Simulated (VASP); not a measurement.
**GeSe (space group Pnma): computed properties**

Level of theory: r2SCAN meta-GGA, VASP's PBE PAW potentials (set 64) (plane waves; VASP 6.6.1).

space group: Pnma (62)
cell: a = 11.1938 Å, b = 3.8218 Å, c = 4.5836 Å, α = 90.00°, β = 90.00°, γ = 90.00°
volume per atom: 24.51 Å^3/atom
band gap (over mesh and band path): 1.11 eV
smallest direct gap (over mesh and band path): 1.11 eV
band-edge character: direct, Γ to Γ
density: 5.14 g/cm³

```cif
data_Ge4Se4
_chemical_formula_sum 'Ge4 Se4'
_space_group_name_H-M_alt 'P 1'
_space_group_IT_number 1
_cell_length_a 11.19381
_cell_length_b 3.82178
_cell_length_c 4.58357
_cell_angle_alpha 90.000
_cell_angle_beta 90.000
_cell_angle_gamma 90.000
loop_
_space_group_symop_operation_xyz
  'x, y, z'
loop_
_atom_site_label
_atom_site_type_symbol
_atom_site_fract_x
_atom_site_fract_y
_atom_site_fract_z
_atom_site_occupancy
Ge1 Ge 0.12881 0.25000 0.11553 1
Ge2 Ge 0.87119 0.75000 0.88447 1
Ge3 Ge 0.37119 0.75000 0.61553 1
Ge4 Ge 0.62881 0.25000 0.38447 1
Se1 Se 0.85043 0.25000 0.51384 1
Se2 Se 0.14957 0.75000 0.48616 1
Se3 Se 0.64957 0.75000 0.01384 1
Se4 Se 0.35043 0.25000 0.98616 1
```

The structure comes from a computed database's GeSe entry (Pnma); how it stands against other phases isn't given here. It was relaxed first. Symmetry was kept, so distortions that lower it aren't found.
